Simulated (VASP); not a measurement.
VASP runs on TiPd3 (space group Pm-3m) share one base input (PBEsol GGA, plane waves, VASP's PBE PAW potentials (set 64)) and change the settings named in each case.

### INCAR
```
EDIFF = 1E-6   ! SCF stop (eV)
ISIF = 2   ! forces and stress, cell fixed
LASPH = .TRUE.
SYSTEM = TiPd3
ISMEAR = -1
ALGO = Normal   ! blocked Davidson
SIGMA = 0.1   ! width (eV)
LWAVE = .FALSE.
GGA = PS
LCHARG = .FALSE.
LMAXMIX = 4
LREAL = .FALSE.
ENCUT = 300
NELM = 100
PREC = Accurate
```

POSCAR:
```
TiPd3
1.0
  3.8200000000   0.0000000000   0.0000000000
  0.0000000000   3.8200000000   0.0000000000
  0.0000000000   0.0000000000   3.8200000000
Ti Pd
1 3
Direct
  0.0000000000   0.0000000000   0.0000000000
  0.0000000000   0.5000000000   0.5000000000
  0.5000000000   0.0000000000   0.5000000000
  0.5000000000   0.5000000000   0.0000000000
```

File KPOINTS:
```
K-points
0
G
  6 6 6
```

POTCAR, in this order: Ti_sv Pd (PBE.64 set). Program: vasp_std.

| change | E(σ→0) (eV/atom) | pressure (GPa) | −TS (eV) |
|---|---|---|---|
| base run | -7.2215 | 8.16 | -0.0513 |
| GGA removed, POTCAR Ti_sv Pd (LDA.64 set) | -7.7025 | 2.74 | -0.0533 |
| GGA_COMPAT = .FALSE., LNONCOLLINEAR = .TRUE., LSORBIT = .TRUE., MAGMOM = 0.0 0.0 0.0 0.0 0.0 0.0 0.0 0.0 0.0 0.0 0.0 0.0, program vasp_ncl | -7.2505 | ___ | -0.0506 |
| KPOINTS 5×5×5 Γ-centred mesh | -7.2189 | 8.18 | -0.0455 |

Problem. What belongs in the gap?

Solution. 
- GGA_COMPAT = .FALSE., LNONCOLLINEAR = .TRUE., LSORBIT = .TRUE., MAGMOM = 0.0 0.0 0.0 0.0 0.0 0.0 0.0 0.0 0.0 0.0 0.0 0.0, program vasp_ncl, pressure (GPa): 8.10

Energies of different potentials or functionals have different zeros.  At 300 eV the pressure can carry a Pulay error. −TS is per cell and moves more between the two k-meshes than with spin–orbit coupling, so its small shift with the latter isn't converged.

Left out are runs that ran out of time, are held back, or changed the cell or the kind of run, fixed moments of cells without a moment, rows past the twelfth, gaps on odd meshes, pressures of charged cells and columns that move by less than the noise.

The structure comes from a measured TiPd3 entry of the Crystallography Open Database, whose conditions weren't checked. The cell was not relaxed at this level.
